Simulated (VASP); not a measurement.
Given:

```yaml
crystal:
  lattice:
    - [0.00000, 3.43098, 3.43098]
    - [3.43098, 0.00000, 3.43098]
    - [3.43098, 3.43098, 0.00000]
  atoms:
    - { symbol: Mg, position: [0.25000, 0.25000, 0.25000] }
    - { symbol: Mg, position: [0.75000, 0.75000, 0.75000] }
    - { symbol: Sn, position: [0.00000, 0.00000, 0.00000] }
```

Level of theory: SCAN meta-GGA, VASP's PBE PAW potentials (set 64) (plane waves; VASP). Settings: 520 eV cut-off, 6×6×6 Γ-centred mesh, Gaussian smearing of 0.050 eV, potentials Mg Sn_d.

Unless said otherwise, spin-orbit coupling is left out, though it shifts the bands of the heavy elements here.

Q: Estimate the energy per atom (σ→0), pressure, band gap (on the k-mesh) with the smallest direct gap where there is one.

A: 
| Item | Value |
|---|---|
| band gap (on the k-mesh) | none (metal, semimetal or under 0.01 eV) |
| energy per atom (σ→0) | -15.498 eV/atom |
| pressure | -2.28 GPa |

Only differences to runs with the same potentials and settings are physical.

The compound is Mg2Sn in the antifluorite structure. This cell is one point of a volume scan, at 1.06 of the reference volume.
